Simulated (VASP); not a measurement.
TiO₂ (rutile), at 0.96 of the tabulated volume:

```xyz
6
Lattice="4.5280 0.0000 0.0000 0.0000 4.5280 0.0000 0.0000 0.0000 2.9200" Properties=species:S:1:pos:R:3 pbc="T T T"
Ti     0.0000     0.0000     0.0000
Ti     2.2640     2.2640     1.4600
O      1.3810     1.3810     0.0000
O      3.6450     0.8830     1.4600
O      0.8830     3.6450     1.4600
O      3.1469     3.1469     0.0000
```

The lowest empty band near Γ, direction c, from PBE with spin-orbit coupling in VASP (PAW); its two spin partners are averaged. The gap over the points computed is 1.97 eV, and the next band on that side lies 0.34 eV away at the edge.

Settings: 520 eV cut-off, 6×6×9 Γ-centred mesh, Gaussian smearing of 0.050 eV, potentials Ti_sv O.

```csv
distance from the edge in k (1/Å),distance in energy (meV)
0.025,4.4
0.035,8.6
0.050,17.4
0.070,33.8
```

Fit E(1 + αE) = ħ²k²/2m* (ħ²/2m0 = 3.810 eV Å²) and predict the row at 0.095 1/Å.

The rows don't resolve α, so a parabola serves: the electron mass is m* = 0.551 m0, and so 62.4 meV. The run gave 61.2 meV, -1.2 meV from the fit.

Left out are points under 3 meV from the edge, since the levels carry 0.1 meV, and points farther than half the way to the next band.

The compound is TiO2 in the rutile structure. The cell was not relaxed at this level, forces remain on its atoms.
